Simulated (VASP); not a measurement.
# YSi with r2SCAN + rVV10: from relaxation to properties, part 3 of 7

How well does r2SCAN + rVV10 reproduce what experiment finds for YSi? The cell is relaxed first, and properties follow on it. The start is a computed cell from the Materials Project.

VASP 6.6.1, plane waves and PAW; the level of theory is named at each step.

Still holding for the runs below: The k-mesh is coarse for a metal.

So far. Step 2 (Full relaxation (r2SCAN + rVV10)): It ends with a largest force of 0.004 eV/Å and a pressure of 0.00 GPa. Step 3 (Single point with fields (r2SCAN + rVV10)): In this run the pressure is -0.01 GPa, small enough to go on.

## 4. Bands along the symmetry lines (r2SCAN + rVV10)

Level of this step: r2SCAN with rVV10; plane waves and PAW (Y_sv, Si) (VASP).

Levels along the symmetry lines show where the bands peak and cross; KPOINTS_OPT computes them in the converged potential.

Input file INCAR:

```
SYSTEM = YSi
PREC = Accurate
ENCUT = 400
EDIFF = 1E-06
NELM = 100
ISMEAR = 0
SIGMA = 0.05
LREAL = .FALSE.
ALGO = Normal
METAGGA = R2SCAN
LUSE_VDW = .TRUE.
IVDW_NL = 2
BPARAM = 11.95
CPARAM = 0.0093
LASPH = .TRUE.
NBANDS = 29
LORBIT = 11
LWAVE = .FALSE.
LCHARG = .FALSE.
KPAR = 4
```

Input file POSCAR:

```
YSi
1.0
    2.1300801255     -5.2616154200      0.0000000000
    2.1300801255      5.2616154200      0.0000000000
    0.0000000000      0.0000000000      3.8524515209
Y Si
2 2
Direct
    0.1402724738      0.8597275262      0.2500000000
    0.8597275262      0.1402724738      0.7500000000
    0.4244722322      0.5755277678      0.2500000000
    0.5755277678      0.4244722322      0.7500000000
```

Input file KPOINTS:

```
Automatic mesh
0
Gamma
6 6 6
0 0 0
```

Input file KPOINTS_OPT:

```
Line mode
16
Line-mode
Reciprocal
  0.00000000   0.00000000   0.00000000 GAMMA
  0.29097262   0.29097262   0.00000000 X

  0.29097262   0.29097262   0.00000000 X
  0.00000000   0.50000000   0.00000000 S

  0.00000000   0.50000000   0.00000000 S
  0.00000000   0.50000000   0.50000000 R

  0.00000000   0.50000000   0.50000000 R
  0.29097262   0.29097262   0.50000000 A

  0.29097262   0.29097262   0.50000000 A
  0.00000000   0.00000000   0.50000000 Z

  0.00000000   0.00000000   0.50000000 Z
  0.00000000   0.00000000   0.00000000 GAMMA

  0.00000000   0.00000000   0.00000000 GAMMA
 -0.50000000   0.50000000   0.00000000 Y

 -0.50000000   0.50000000   0.00000000 Y
 -0.29097262   0.70902738   0.00000000 X1

 -0.29097262   0.70902738   0.00000000 X1
 -0.29097262   0.70902738   0.50000000 A1

 -0.29097262   0.70902738   0.50000000 A1
 -0.50000000   0.50000000   0.50000000 T

 -0.50000000   0.50000000   0.50000000 T
 -0.50000000   0.50000000   0.00000000 Y

  0.00000000   0.00000000   0.50000000 Z
 -0.50000000   0.50000000   0.50000000 T
```

Potentials, in the order of the species: Y_sv and Si (PBE family, release 64).

Run with:

```sh
> mpirun -np 4 vasp_std
```

Output:

```text
[banner, memory and clock lines left out]
running    4 mpi-ranks, on    1 nodes
 distrk:  each k-point on    1 cores,    4 groups
 distr:  one band on    1 cores,    1 groups

 POSCAR found type information on POSCAR Y Si
 POSCAR found :  2 types and       4 ions
 [... a notice as in an earlier step ...]

 [... a notice as in an earlier step ...]

 LDA part: xc-table for (None), standard interpolation
 POSCAR, INCAR and KPOINTS ok, starting setup
 FFT: planning ... GRIDC
 FFT: planning ... GRID_SOFT
 FFT: planning ... GRID
 WAVECAR not read
 entering main loop
       N       E                     dE             d eps       ncg     rms          rms(c)
Total rVV10 correction in eV:      0.5324331    32.7904247
Total rVV10 correction in eV:      0.5324331    32.7904247
Total rVV10 correction in eV:      0.5324331    32.7904247
Total rVV10 correction in eV:      0.5324331    32.7904247
DAV:   1     0.697043656409E+02    0.69704E+02   -0.11997E+04  3016   0.823E+02
DAV:   2    -0.582698563546E+02   -0.12797E+03   -0.12182E+03  3542   0.216E+02
DAV:   3    -0.691107033417E+02   -0.10841E+02   -0.10566E+02  5607   0.381E+01
DAV:   4    -0.694596383844E+02   -0.34894E+00   -0.34757E+00  3870   0.709E+00
DAV:   5    -0.694679719321E+02   -0.83335E-02   -0.83317E-02  3911   0.951E-01    0.419E+01
Total rVV10 correction in eV:      0.5212946    32.7904246
Total rVV10 correction in eV:      0.5212946    32.7904246
Total rVV10 correction in eV:      0.5212946    32.7904246
Total rVV10 correction in eV:      0.5212946    32.7904246
DAV:   6    -0.613367853781E+02    0.81312E+01   -0.40850E+00  4549   0.924E+00    0.271E+01
Total rVV10 correction in eV:      0.5173497    32.7904246
Total rVV10 correction in eV:      0.5173497    32.7904246
Total rVV10 correction in eV:      0.5173497    32.7904246
Total rVV10 correction in eV:      0.5173497    32.7904246
DAV:   7    -0.613265703388E+02    0.10215E-01   -0.17509E+00  3622   0.668E+00    0.638E+00
Total rVV10 correction in eV:      0.5170013    32.7904246
Total rVV10 correction in eV:      0.5170013    32.7904246
Total rVV10 correction in eV:      0.5170013    32.7904246
Total rVV10 correction in eV:      0.5170013    32.7904246
DAV:   8    -0.612362972741E+02    0.90273E-01   -0.25311E-01  3330   0.236E+00    0.213E+00
Total rVV10 correction in eV:      0.5176271    32.7904246
Total rVV10 correction in eV:      0.5176271    32.7904246
Total rVV10 correction in eV:      0.5176271    32.7904246
Total rVV10 correction in eV:      0.5176271    32.7904246
DAV:   9    -0.612193973637E+02    0.16900E-01   -0.66882E-02  3691   0.122E+00    0.794E-01
Total rVV10 correction in eV:      0.5177263    32.7904246
Total rVV10 correction in eV:      0.5177263    32.7904246
Total rVV10 correction in eV:      0.5177263    32.7904246
Total rVV10 correction in eV:      0.5177263    32.7904246
DAV:  10    -0.612191600019E+02    0.23736E-03   -0.58092E-03  3698   0.337E-01    0.219E-01
Total rVV10 correction in eV:      0.5176930    32.7904246
Total rVV10 correction in eV:      0.5176930    32.7904246
Total rVV10 correction in eV:      0.5176930    32.7904246
Total rVV10 correction in eV:      0.5176930    32.7904246
DAV:  11    -0.612192363449E+02   -0.76343E-04   -0.24513E-04  3830   0.893E-02    0.131E-01
Total rVV10 correction in eV:      0.5176851    32.7904246
Total rVV10 correction in eV:      0.5176851    32.7904246
Total rVV10 correction in eV:      0.5176851    32.7904246
Total rVV10 correction in eV:      0.5176851    32.7904246
DAV:  12    -0.612192392246E+02   -0.28796E-05   -0.87686E-06  3940   0.149E-02    0.419E-02
Total rVV10 correction in eV:      0.5176956    32.7904246
Total rVV10 correction in eV:      0.5176956    32.7904246
Total rVV10 correction in eV:      0.5176956    32.7904246
Total rVV10 correction in eV:      0.5176956    32.7904246
DAV:  13    -0.612192427227E+02   -0.34981E-05   -0.49370E-06  3483   0.137E-02    0.157E-02
Total rVV10 correction in eV:      0.5177020    32.7904246
Total rVV10 correction in eV:      0.5177020    32.7904246
Total rVV10 correction in eV:      0.5177020    32.7904246
Total rVV10 correction in eV:      0.5177020    32.7904246
DAV:  14    -0.612192427637E+02   -0.40976E-07   -0.23933E-07  2038   0.266E-03
Total rVV10 correction in eV:      0.5177072    32.7904246
Total rVV10 correction in eV:      0.5177072    32.7904246
Total rVV10 correction in eV:      0.5177072    32.7904246
Total rVV10 correction in eV:      0.5177072    32.7904246
Total rVV10 correction in eV:      0.5177066    32.7904246
Total rVV10 correction in eV:      0.5177066    32.7904246
Total rVV10 correction in eV:      0.5177066    32.7904246
Total rVV10 correction in eV:      0.5177066    32.7904246
   1 F= -.61219243E+02 E0= -.61216651E+02  d E =-.518262E-02
 Start KPOINTS_OPT (optional k-point list driver)
k-point batch [1-52\192]
       N       E                     dE             ncg
DAV:   1    -0.100690078524E+05   -0.43166E+05     3024
DAV:   2    -0.170235116007E+05   -0.69545E+04     3584
DAV:   3    -0.175779856613E+05   -0.55447E+03     5161
DAV:   4    -0.176023235051E+05   -0.24338E+02     3966
DAV:   5    -0.176028216432E+05   -0.49814E+00     4162
DAV:   6    -0.176028271759E+05   -0.55326E-02     3931
DAV:   7    -0.176028273357E+05   -0.15980E-03     4110
DAV:   8    -0.176028273417E+05   -0.59807E-05     3216
DAV:   9    -0.176028273420E+05   -0.28962E-06     2388
[...]
k-point batch [157-192\192]
       N       E                     dE             ncg
DAV:   1     0.752599336631E+04   -0.32250E+05     2088
DAV:   2     0.272163306003E+04   -0.48044E+04     2499
DAV:   3     0.235925800826E+04   -0.36238E+03     3647
DAV:   4     0.234525023250E+04   -0.14008E+02     2755
DAV:   5     0.234498944710E+04   -0.26079E+00     3003
DAV:   6     0.234498714551E+04   -0.23016E-02     2751
DAV:   7     0.234498709020E+04   -0.55306E-04     2842
DAV:   8     0.234498708820E+04   -0.20045E-05     2148
DAV:   9     0.234498708809E+04   -0.10653E-06     1714
```

The job ended after 8.8 min (4 MPI ranks of AMD EPYC 7R43, shared host; peak memory 1.6 GiB).

OUTCAR, selected parts (step 4):

```text
 Found     52 irreducible k-points:

   k-points           NKPTS =     52   k-points in BZ     NKDIM =     52   number of bands    NBANDS=     29

   NELECT =      30.0000    total number of electrons

 E-fermi :   5.6273

 k-point     1 :       0.0000    0.0000    0.0000
  band No.  band energies     occupation
    ...
     10      -0.7105      2.00000
     11       2.6277      2.00000
     12       3.0772      2.00000
     13       3.7231      2.00000
     14       4.2987      2.00000
     15       5.9244      0.00000
     16       6.4244      0.00000
     17       7.5654      0.00000
     18       8.3766      0.00000
     19       8.4810      0.00000
    ...

 k-point     2 :       0.1667    0.0000    0.0000
  band No.  band energies     occupation
    ...
     10      -0.5586      2.00000
     11       1.7771      2.00000
     12       3.5593      2.00000
     13       3.6218      2.00000
     14       4.2164      2.00000
     15       5.9605      0.00000
     16       6.4783      0.00000
     17       7.0219      0.00000
     18       7.3881      0.00000
     19       8.4352      0.00000
    ...

  Total       -0.0042835     -0.0068365     -0.0015234      0.0000000     -0.0000000      0.0000000
  in kB       -0.0794747     -0.1268410     -0.0282651      0.0000000     -0.0000000      0.0000000
  external PRESSURE =      -0.0781936 kB  Pullay stress =       0.0000000 kB

 POSITION                                       TOTAL-FORCE (eV/Angst)
 -----------------------------------------------------------------------------------
      2.13008      3.78550      0.96311         0.000000      0.002636      0.000000
      2.13008     -3.78550      2.88934         0.000000     -0.002636      0.000000
      2.13008      0.79480      0.96311         0.000000      0.003206     -0.000000
      2.13008     -0.79480      2.88934         0.000000     -0.003206     -0.000000
 -----------------------------------------------------------------------------------
    total drift:                                0.000000     -0.000000     -0.000000

  FREE ENERGIE OF THE ION-ELECTRON SYSTEM (eV)
  ---------------------------------------------------
  free  energy   TOTEN  =       -61.2192427637 eV

  energy  without entropy=      -61.2140601411  energy(sigma->0) =      -61.21665145

[... 9 parts as in an earlier step ...]

[... 5 further parts left out ...]
```

Numbers from this step:

```
bands    : 29
pressure : -0.007819 GPa
```

The electronic bands at the labelled points (eV, zero at the Fermi level; # counts the bands kept):

```tsv
point	#4	#5	#6	#7	#8	#9	#10	#11
Γ	-2.55	-1.90	-1.33	0.30	0.80	1.94	2.75	2.85
0.47 of the way	-2.25	-1.88	-1.82	0.37	1.08	1.36	1.70	2.49
X	-2.60	-2.28	-1.99	0.67	0.75	1.28	1.80	2.27
0.47 of the way	-2.69	-2.60	-1.90	0.54	0.89	1.32	2.24	2.30
S	-3.01	-2.59	-1.87	0.44	0.94	1.35	2.44	2.78
0.47 of the way	-3.24	-2.68	-2.05	-0.41	0.44	2.44	3.00	3.16
R	-3.37	-2.46	-2.46	-0.44	-0.44	3.42	3.42	3.92
0.47 of the way	-3.46	-2.41	-2.41	-0.36	-0.36	3.10	3.10	3.88
A	-3.63	-2.32	-2.32	-0.22	-0.22	2.51	2.51	4.16
0.47 of the way	-3.13	-2.47	-2.47	-0.62	-0.62	2.81	2.81	4.26
Z	-3.18	-2.23	-2.23	-1.04	-1.04	3.27	3.27	3.84
0.53 of the way	-2.58	-2.57	-0.79	-0.44	0.13	1.55	2.29	2.91
Γ	-2.55	-1.90	-1.33	0.30	0.80	1.94	2.75	2.85
0.47 of the way	-2.44	-2.00	-1.20	-0.12	1.02	2.07	2.19	2.49
Y	-2.12	-2.11	-1.10	-0.72	1.59	1.93	2.05	2.45
0.47 of the way	-2.32	-2.10	-0.79	-0.35	0.71	1.55	1.84	2.24
X1	-2.60	-2.28	-1.99	0.67	0.75	1.28	1.80	2.27
0.47 of the way	-3.65	-2.24	-1.95	-0.31	0.45	1.68	2.91	3.30
A1	-3.63	-2.32	-2.32	-0.22	-0.22	2.51	2.51	4.16
0.53 of the way	-4.04	-2.01	-2.01	0.49	0.49	0.79	0.79	3.95
T	-4.12	-1.79	-1.79	0.01	0.01	1.78	1.78	2.20
0.47 of the way	-2.36	-2.15	-0.86	-0.64	1.08	1.08	1.74	2.38
Y	-2.12	-2.11	-1.10	-0.72	1.59	1.93	2.05	2.45
jump to Z	-3.18	-2.23	-2.23	-1.04	-1.04	3.27	3.27	3.84
0.47 of the way	-3.63	-2.05	-2.05	-0.64	-0.64	2.69	2.69	3.10
T	-4.12	-1.79	-1.79	0.01	0.01	1.78	1.78	2.20
```

Of the projections kept (Y, Si), the largest for each band there; the rest of the weight can lie on other orbitals:

```tsv
point	#4	#5	#6	#7	#8	#9	#10	#11
Γ	Y 0.54	Si 0.71	Y 0.88	Y 0.98	Y 0.70	Y 0.96	Y 1.00	Y 1.00
X	Si 0.62	Y 0.67	Y 0.56	Y 0.77	Y 0.95	Si 0.55	Y 0.88	Y 0.99
S	Y 0.71	Si 0.63	Y 0.60	Y 0.80	Y 0.96	Y 0.58	Y 0.96	Y 0.86
R	Si 0.52	Y 0.63	Y 0.63	Y 0.94	Y 0.94	Y 0.96	Y 0.96	Y 0.77
A	Y 0.50	Y 0.62	Y 0.62	Y 0.95	Y 0.95	Y 0.83	Y 0.83	Y 0.90
Z	Si 0.55	Y 0.63	Y 0.63	Y 0.85	Y 0.85	Y 0.82	Y 0.82	Y 1.00
```

There is no gap at this level.

Of the bands kept, 2 cross the Fermi level on this path.

(Part 3 of 7 ends here.)

[Lines on the potential files, build, host, timing and source positions are cut from VASP's logs without a mark.]

[Logs are printed without paths, hosts, clocks, repeated set-up lines and the standing remarks that a program may print on its own settings, such as how far it seeks lower states.]

[Hosts, paths, dates, database ids (printed as entryN), source tags and the programs' standing remarks are cut or masked in the printed files.]

[A measured line is paired with the nearest computed mode of its activity, which favours agreement.]

[In band tables of VASP the shares of atoms and orbitals are scaled to a sum of 1 inside the atoms' spheres.]
